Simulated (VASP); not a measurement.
```yaml
crystal:
  lattice:
    - [-1.60581, 1.62340, 2.42895]
    - [1.60581, -1.62340, 2.42895]
    - [1.60581, 1.62340, -2.42895]
  atoms:
    - { symbol: In, position: [0.00000, 0.00000, 0.00000] }
```

The base run (VASP): PBE GGA, plane waves, VASP's PBE PAW potentials (set 64). Settings: 400 eV cut-off, 14×14×14 Γ-centred mesh, first-order Methfessel-Paxton smearing of 0.10 eV, potentials In_d.

The base run took about 80 core-seconds. The timings are rough (shared machines, no repeats); factors under 2 mean little.

Pressures at a finite cut-off, 400 eV in the base run, hold a Pulay part. The rows that change only ENCUT test how far the pressure depends on the cut-off.

```tsv
setting	cost over the base run	electronic steps	bands	pressure (GPa)
ENCUT = 520, POTCAR In (PBE.64 set)	within a factor of 2	9	5	3.80
base run	reference	10	10	3.50
ENCUT = 520	within a factor of 2	11	10	3.51
ENCUT = 800	…	11	10	…
```

**Question.** What belongs in the gaps?

**Answer.** 
- ENCUT = 800, cost over the base run: about 2 times
- ENCUT = 800, pressure (GPa): 3.57

Left out are runs that failed, have no time on record or changed the cell.

The crystal is elemental indium in the bct structure. The cell was not relaxed at this level, it is distorted from the ideal structure.
